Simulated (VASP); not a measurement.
# Cs3Bi (P1) in VASP: single point with r2SCAN

Aim: the single point of Cs3Bi with r2SCAN.

Everything below comes from runs of VASP 6.6.1. Logs are shortened: lines on timing, memory, paths and dates and some standing lists are left out, and cuts for length are marked.

## Step 1: The cell of the first run

The typed cell holds 4 atoms: a = 6.619 Å, b = 6.619 Å, c = 6.619 Å, α = 60.00°, β = 60.00°, γ = 60.00°.

## Step 2: Single point, r2SCAN

POSCAR reads:

```
Cs3Bi
1.0
    0.0000000000      4.6802265268      4.6802265268
    4.6802265268      0.0000000000      4.6802265268
    4.6802265268      4.6802265268      0.0000000000
Cs Bi
3 1
Direct
    0.2610196308      0.2545235777      0.2322596981
    0.7533800939      0.7412962770      0.7649269708
    0.5043951370      0.5000630817      0.4898001169
   -0.0119529471      0.0026183562      0.0082759883
```

INCAR.step1 reads:

```
SYSTEM = Cs3Bi
PREC = Accurate
ENCUT = 520
ISMEAR = -1
SIGMA = 0.069
LREAL = .FALSE.
LASPH = .TRUE.
NELM = 80
NBANDS = 29
GGA = PE
ALGO = Normal
EDIFF = 1E-4
LWAVE = .TRUE.
LCHARG = .FALSE.
```

INCAR.step2 reads:

```
SYSTEM = Cs3Bi
PREC = Accurate
ENCUT = 520
EDIFF = 1E-7
ISMEAR = -1
SIGMA = 0.069
LREAL = .FALSE.
LASPH = .TRUE.
NELM = 80
ALGO = Normal
ISIF = 2
LWAVE = .FALSE.
LCHARG = .FALSE.
METAGGA = R2SCAN
LMIXTAU = .TRUE.
NBANDS = 29
ISTART = 1
```

KPOINTS reads:

```
Automatic mesh
0
G
  2 2 2
  0 0 0
```

Potentials or basis: VASP PAW PBE potentials, release 64 (Cs_sv, Bi_d).

Run with:

```bash
> cat potpaw_PBE.64/Cs_sv/POTCAR potpaw_PBE.64/Bi_d/POTCAR > POTCAR
> cp INCAR.step1 INCAR
> mpirun -np 1 vasp_std > vasp.out
> cp INCAR.step2 INCAR
> mpirun -np 1 vasp_std > vasp.out
```

OUTCAR:

```text
SYSTEM = Cs3Bi
   PREC = Accurate
   ENCUT = 520
   EDIFF = 1E-7
   ISMEAR = -1
   LREAL = .FALSE.
   LASPH = .TRUE.
   NELM = 80
   ISIF = 2
   METAGGA = R2SCAN
   ISTART = 1

 ion  position               nearest neighbor table
   1  0.261  0.255  0.232-
   2  0.753  0.741  0.765-
   3  0.504  0.500  0.490-
   4  0.988  0.003  0.008-

  LATTYP: Found a face centered cubic cell.
 ALAT       =     9.3604530536

  Lattice vectors:

 A1 = (   0.0000000000,   4.6802265268,   4.6802265268)
 A2 = (   4.6802265268,   0.0000000000,   4.6802265268)
 A3 = (   4.6802265268,   4.6802265268,   0.0000000000)

Analysis of symmetry for initial positions (statically):
=====================================================================
 Subroutine PRICEL returns:
 Original cell was already a primitive cell.

 Routine SETGRP: Setting up the symmetry group for a
 face centered cubic supercell.

 Subroutine GETGRP returns: Found  1 space group operations
 (whereof  1 operations were pure point group operations)
 out of a pool of 48 trial point group operations.

The static configuration has the point symmetry C_1 .

Analysis of symmetry for dynamics (positions and initial velocities):
=====================================================================
 Subroutine PRICEL returns:
 Original cell was already a primitive cell.

 Routine SETGRP: Setting up the symmetry group for a
 face centered cubic supercell.

 Subroutine GETGRP returns: Found  1 space group operations
 (whereof  1 operations were pure point group operations)
 out of a pool of 48 trial point group operations.

The dynamic configuration has the point symmetry C_1 .

 Subroutine INISYM returns: Found  1 space group operations
 (whereof  1 operations are pure point group operations),
 and found     1 'primitive' translations

----------------------------------------------------------------------------------------

                                     Primitive cell

  volume of cell :     205.0362

  direct lattice vectors                    reciprocal lattice vectors
     0.000000000  4.680226527  4.680226527    -0.106832436  0.106832436  0.106832436
     4.680226527  0.000000000  4.680226527     0.106832436 -0.106832436  0.106832436
     4.680226527  4.680226527  0.000000000     0.106832436  0.106832436 -0.106832436

  length of vectors
     6.618839829  6.618839829  6.618839829     0.185039207  0.185039207  0.185039207

  position of ions in fractional coordinates (direct lattice)
     0.261019631  0.254523578  0.232259698
     0.753380094  0.741296277  0.764926971
     0.504395137  0.500063082  0.489800117
     0.988047053  0.002618356  0.008275988

  ion indices of the primitive-cell ions
   primitive index   ion index
                 1           1
                 2           2
                 3           3
                 4           4

----------------------------------------------------------------------------------------

 KPOINTS: Automatic mesh

Automatic generation of k-mesh.
 Grid dimensions read from file:
 generate k-points for:    2    2    2

 Generating k-lattice:

  Cartesian coordinates                     Fractional coordinates (reciprocal lattice)
    -0.053416218  0.053416218  0.053416218     0.500000000  0.000000000  0.000000000
     0.053416218 -0.053416218  0.053416218     0.000000000  0.500000000  0.000000000
     0.053416218  0.053416218 -0.053416218     0.000000000  0.000000000  0.500000000

  Length of vectors
     0.092519603  0.092519603  0.092519603

  Shift w.r.t. Gamma in fractional coordinates (k-lattice)
     0.000000000  0.000000000  0.000000000

 Subroutine IBZKPT returns following result:
 ===========================================

 Found      8 irreducible k-points:

 Following reciprocal coordinates:
            Coordinates               Weight
  0.000000  0.000000  0.000000      1.000000
  0.500000  0.000000  0.000000      1.000000
  0.000000  0.500000  0.000000      1.000000
  0.000000  0.000000  0.500000      1.000000
  0.500000  0.500000  0.500000      1.000000
  0.500000  0.500000  0.000000      1.000000
  0.000000  0.500000  0.500000      1.000000
  0.500000  0.000000  0.500000      1.000000
   k-points           NKPTS =      8   k-points in BZ     NKDIM =      8   number of bands    NBANDS=     29
   number of dos      NEDOS =    301   number of ions     NIONS =      4
   total plane-waves  NPLWV = 125000
   dimension x,y,z NGX =    50 NGY =   50 NGZ =   50
   dimension x,y,z NGXF=   100 NGYF=  100 NGZF=  100
   ions per type =               3   1
   NGX,Y,Z   is equivalent  to a cutoff of  12.56, 12.56, 12.56 a.u.
   NGXF,Y,Z  is equivalent  to a cutoff of  25.12, 25.12, 25.12 a.u.
 SYSTEM =  Cs3Bi
   PREC   = accura    normal or accurate (medium, high low for compatibility)
   ISTART =      1    job   : 0-new  1-cont  2-samecut
   ICHARG =      0    charge: 1-file 2-atom 10-const
   ISPIN  =      1    spin polarized calculation?
   LNONCOLLINEAR =      F non collinear calculations
   LSORBIT =      F    spin-orbit coupling
   LASPH  =      T    aspherical Exc in radial PAW
   ENCUT  =  520.0 eV  38.22 Ry    6.18 a.u.  12.31 12.31 12.31*2*pi/ulx,y,z
   NELM   =     80;   NELMIN=  2; NELMDL=  0     # of ELM steps
   EDIFF  = 0.1E-06   stopping-criterion for ELM
   LREAL  =      F    real-space projection
   EDIFFG = 0.1E-05   stopping-criterion for IOM
   NSW    =      0    number of steps for IOM
   IBRION =     -1    ionic relax: 0-MD 1-quasi-New 2-CG
   NFREE  =      0    steps in history (QN), initial steepest desc. (CG)
   ISIF   =      2    stress and relaxation
   ISYM   =      2    0-nonsym 1-usesym 2-fastsym
   POTIM  = 0.5000    time-step for ionic-motion
   TEBEG  =    0.0;   TEEND  =   0.0 temperature during run
   PSTRESS=    0.0 pullay stress
   NELECT =      42.0000    total number of electrons
   NUPDOWN=      -1.0000    fix difference up-down
   EMIN   =  10.00;   EMAX   =-10.00  energy-range for DOS
   EFERMI =   0.00;   METHOD = LEGACY
   ISMEAR =    -1;   SIGMA  =   0.07  broadening in eV -4-tet -1-fermi 0-gaus
   EFERMI_NEDOS =   21; number of points for ismear=-14 and -15
   IALGO  =     38    algorithm
   IMIX   =      4    mixing-type and parameters
     AMIX     =   0.40;   BMIX     =  1.00
     AMIX_MAG =   1.60;   BMIX_MAG =  1.00
  volume/ion in A,a.u.               =      51.26       345.91
  Fermi-wavevector in a.u.,A,eV,Ry     =   0.965045  1.823671 12.671276  0.931313
  Thomas-Fermi vector in A             =   2.094729
   LORBIT       =      0    0 simple, 1 ext, 2 COOP (PROOUT), +10 PAW based schemes
   METAGGA = R2SCAN    functional components
   LHFCALC =     F    Hartree Fock is set to
   AEXX    =    0.0000 exact exchange contribution
   IVDW    =     0    specifies the selected vdW correction
   LEPSILON=     F    determine dielectric tensor
   LRPA    =     F    only Hartree local field effects (RPA)
 non-spin polarized calculation
  energy-cutoff  :      520.00
  volume of cell :      205.04
 maximum number of plane-waves:      5577
 NGX is ok and might be reduce to    50
   NGX = 25   NGY = 25   NGZ = 25

 number of electron      42.0000003 magnetization

 Free energy of the ion-electron system (eV)
  ---------------------------------------------------
  ext. energy  EPLUGINS =         0.00000000
  ---------------------------------------------------
  free energy    TOTEN  =      -135.32090572 eV

  energy without entropy =     -135.31839561  energy(sigma->0) =     -135.31965067

 E-fermi :   2.9526     XC(G=0):  -8.2038

 val. band max:        2.5243441871   @ k =   0.0000   0.5000   0.5000
 cond. band min:       3.2605587347   @ k =   0.0000   0.0000   0.0000
 fundamental gap:      0.7362145476
 Fermi energy:         2.9525909400

 k-point     1 :       0.0000    0.0000    0.0000
  band No.  band energies     occupation
      1     -22.0132      2.00000
      2     -21.0181      2.00000
      3     -20.9799      2.00000
      4     -18.7440      2.00000
      5     -18.7418      2.00000
      6     -18.7404      2.00000
[... 21 lines left out ...]
     28       7.7014      0.00000
     29       7.7338      0.00000

 k-point     2 :       0.5000    0.0000    0.0000
  band No.  band energies     occupation
      1     -22.0034      2.00000
      2     -21.0076      2.00000
      3     -21.0028      2.00000
      4     -18.7438      2.00000
      5     -18.7408      2.00000
      6     -18.7403      2.00000
[... 21 lines left out ...]
     28       6.2372      0.00000
     29       6.4568      0.00000

 k-point     3 :       0.0000    0.5000    0.0000
  band No.  band energies     occupation
      1     -22.0037      2.00000
      2     -21.0067      2.00000
      3     -21.0033      2.00000
      4     -18.7439      2.00000
      5     -18.7416      2.00000
      6     -18.7395      2.00000
[... 21 lines left out ...]
     28       6.2213      0.00000
     29       6.4624      0.00000

 k-point     4 :       0.0000    0.0000    0.5000
  band No.  band energies     occupation
      1     -22.0015      2.00000
      2     -21.0158      2.00000
      3     -20.9973      2.00000
      4     -18.7430      2.00000
      5     -18.7416      2.00000
      6     -18.7402      2.00000
[... 21 lines left out ...]
     28       6.3733      0.00000
     29       6.6498      0.00000

 k-point     5 :       0.5000    0.5000    0.5000
  band No.  band energies     occupation
      1     -22.0036      2.00000
      2     -21.0063      2.00000
      3     -21.0038      2.00000
      4     -18.7439      2.00000
      5     -18.7416      2.00000
      6     -18.7395      2.00000
[... 21 lines left out ...]
     28       6.2194      0.00000
     29       6.4473      0.00000

 k-point     6 :       0.5000    0.5000    0.0000
  band No.  band energies     occupation
      1     -21.9997      2.00000
      2     -21.0170      2.00000
      3     -20.9981      2.00000
      4     -18.7435      2.00000
      5     -18.7415      2.00000
      6     -18.7394      2.00000
[... 21 lines left out ...]
     28       5.6803      0.00000
     29       7.2072      0.00000

 k-point     7 :       0.0000    0.5000    0.5000
  band No.  band energies     occupation
      1     -21.9997      2.00000
      2     -21.0170      2.00000
      3     -20.9980      2.00000
      4     -18.7435      2.00000
      5     -18.7415      2.00000
      6     -18.7394      2.00000
[... 21 lines left out ...]
     28       5.6777      0.00000
     29       7.1976      0.00000

 k-point     8 :       0.5000    0.0000    0.5000
  band No.  band energies     occupation
      1     -21.9998      2.00000
      2     -21.0165      2.00000
      3     -20.9983      2.00000
      4     -18.7437      2.00000
      5     -18.7406      2.00000
      6     -18.7402      2.00000
[... 21 lines left out ...]
     28       5.6828      0.00000
     29       7.1827      0.00000

------------------------ aborting loop because EDIFF is reached ----------------------------------------

  FORCE on cell =-STRESS in cart. coord.  units (eV):
  Direction    XX          YY          ZZ          XY          YZ          ZX
  --------------------------------------------------------------------------------------
  -------------------------------------------------------------------------------------
  Total        0.2440935      0.2281554      0.2356904      0.0312370     -0.0261277     -0.0610049
  in kB        1.9073756      1.7828331      1.8417128      0.2440900     -0.2041650     -0.4766994
  external PRESSURE =       1.8439738 kB  Pullay stress =       0.0000000 kB

 VOLUME and BASIS-vectors are now :
 -----------------------------------------------------------------------------
  energy-cutoff  :      520.00
  volume of cell :      205.04
      direct lattice vectors                 reciprocal lattice vectors
     0.000000000  4.680226527  4.680226527    -0.106832436  0.106832436  0.106832436
     4.680226527  0.000000000  4.680226527     0.106832436 -0.106832436  0.106832436
     4.680226527  4.680226527  0.000000000     0.106832436  0.106832436 -0.106832436

 POSITION                                       TOTAL-FORCE (eV/Angst)
 -----------------------------------------------------------------------------------
      2.27826      2.30866      2.41286         0.090062      0.024031     -0.109355
      7.04947      7.10602      6.99542        -0.053124     -0.138163      0.047757
      4.63278      4.65306      4.70109        -0.004594      0.044739      0.016979
      0.05099      4.66302      4.63654        -0.032344      0.069393      0.044619
 -----------------------------------------------------------------------------------
    total drift:                               -0.000776      0.000365     -0.001680

  FREE ENERGIE OF THE ION-ELECTRON SYSTEM (eV)
  ---------------------------------------------------
  free  energy   TOTEN  =      -135.3209057240 eV

  energy  without entropy=     -135.3183956125  energy(sigma->0) =     -135.31965067
```

Wall time 3.8 min (1 thread of Intel Xeon Platinum 8488C (Sapphire Rapids), shared host); peak memory 0.39 GiB.

Results:

```yaml
Free_energy: -135.3209 eV
Pressure: 0.2 GPa
Largest_force: 0.156 eV/Å
Band_gap_on_the_k_mesh: 0.74 eV (least direct gap 1.11 eV)
```

Forces on the atoms (eV/Å):
```
Cs   0.090  0.024 -0.109
Cs  -0.053 -0.138  0.048
Cs  -0.005  0.045  0.017
Bi  -0.032  0.069  0.045
```

Levels at points of the mesh, in eV from the valence-band top:
```tsv
k point	band 18	band 19	band 20	band 21	band 22	band 23	band 24	band 25
(0.00, 0.00, 0.00)	-9.09	-0.40	-0.40	-0.38	0.74	1.35	1.36	3.24
(0.50, 0.00, 0.00)	-8.81	-0.78	-0.49	-0.42	2.51	2.71	2.81	2.97
(0.00, 0.50, 0.00)	-8.80	-0.78	-0.48	-0.41	2.53	2.73	2.83	2.96
(0.00, 0.00, 0.50)	-8.86	-0.80	-0.49	-0.49	2.44	2.62	2.63	3.04
(0.50, 0.50, 0.50)	-8.81	-0.78	-0.48	-0.42	2.52	2.72	2.83	2.97
(0.50, 0.50, 0.00)	-8.79	-0.82	-0.01	0.00	1.38	1.64	2.70	2.83
(0.00, 0.50, 0.50)	-8.79	-0.82	-0.01	0.00	1.38	1.63	2.71	2.82
(0.50, 0.00, 0.50)	-8.79	-0.82	-0.01	0.00	1.38	1.64	2.71	2.83
```

Caveat: the k points lie up to 0.58 Å⁻¹ apart; the PAW data sets were made with another functional, which shifts forces and pressure a little; spin-orbit coupling is left out, which moves the levels of the heavy elements.
